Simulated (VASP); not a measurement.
MnO2 (rutile): the band gap from VASP (plane waves, PAW) at several levels of theory. Gaps are without spin-orbit coupling. Each level names its cell: its own relaxed one, PBE's, or the starting one. A gap is the smallest over the k-mesh and a band path; hybrids may have named points in place of the path, and GW has the mesh alone. mBJ is a potential without an energy functional, so only the levels count.

| level | band gap (eV) |
|---|---|
| LDA (own cell) | 0 (metallic) |
| PBEsol (own cell) | 0 (metallic) |
| r2SCAN (own cell) | 0.33 |
| mBJ (TB09) (PBE cell) | 1.38 |

The cell of the LDA (own cell) run:

```
CELL_PARAMETERS angstrom
      4.33329     0.00000     0.00000
      0.00000     4.33329     0.00000
      0.00000     0.00000     2.78352
ATOMIC_POSITIONS crystal
  Mn 0.00000 0.00000 0.00000
  Mn 0.50000 0.50000 0.50000
  O  0.30178 0.30178 0.00000
  O  0.80178 0.19822 0.50000
  O  0.19822 0.80178 0.50000
  O  0.69822 0.69822 0.00000
```
Starting moments (μB, in the order of the record's atoms Mn Mn O O O O): 2.1 -2.1 0.0 0.0 0.0 0.0.

Only levels that ran to the end are used. Left out are those held back, those with too coarse a band path, GW runs whose mesh misses a band edge, hybrids' fits of cells that aren't cubic and levels without matching references; a question may draw on a part of the rest.

The compound is MnO2 in the rutile structure.
